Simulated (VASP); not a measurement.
The cell holds one GaP (zinc blende) (110) slab, with vacuum along c, ions free to move until forces fall under 0.03 eV/Å, no reconstruction beyond this cell, dipole correction on. Ionisation potential and electron affinity count from the cell's own band edges, surface states included.

```yaml
crystal:
  lattice:
    - [5.50492, 0.00000, 0.00000]
    - [0.00000, 3.89256, 0.00000]
    - [0.00000, 0.00000, 26.82884]
  atoms:
    - { symbol: Ga, position: [0.94599, 0.00000, 0.66583] }
    - { symbol: Ga, position: [0.51845, 0.50000, 0.61245] }
    - { symbol: Ga, position: [0.01560, 0.00000, 0.53480] }
    - { symbol: Ga, position: [0.51560, 0.50000, 0.46520] }
    - { symbol: Ga, position: [0.01845, 0.00000, 0.38755] }
    - { symbol: Ga, position: [0.44599, 0.50000, 0.33417] }
    - { symbol: P, position: [0.26773, 0.00000, 0.60817] }
    - { symbol: P, position: [0.73873, 0.50000, 0.68951] }
    - { symbol: P, position: [0.26350, 0.00000, 0.46230] }
    - { symbol: P, position: [0.76350, 0.50000, 0.53770] }
    - { symbol: P, position: [0.23873, 0.00000, 0.31049] }
    - { symbol: P, position: [0.76773, 0.50000, 0.39183] }
```

These are PBE GGA, VASP's PBE PAW potentials (set 64) (plane waves; VASP) values and carry that method's errors. Numerical set-up: 400 eV cut-off, 4×5×1 Γ-centred mesh, Gaussian smearing of 0.050 eV, potentials Ga_d P.

Slab and bulk use different k-meshes, so the surface energy is good to a few per cent at best.

Predict its surface energy, ionisation potential, electron affinity.

surface energy: 0.76 J/m²
ionisation potential: 5.30 eV
electron affinity: 4.05 eV

The cell is a thin slab with vacuum, built from GaP (zinc blende): (110) face.
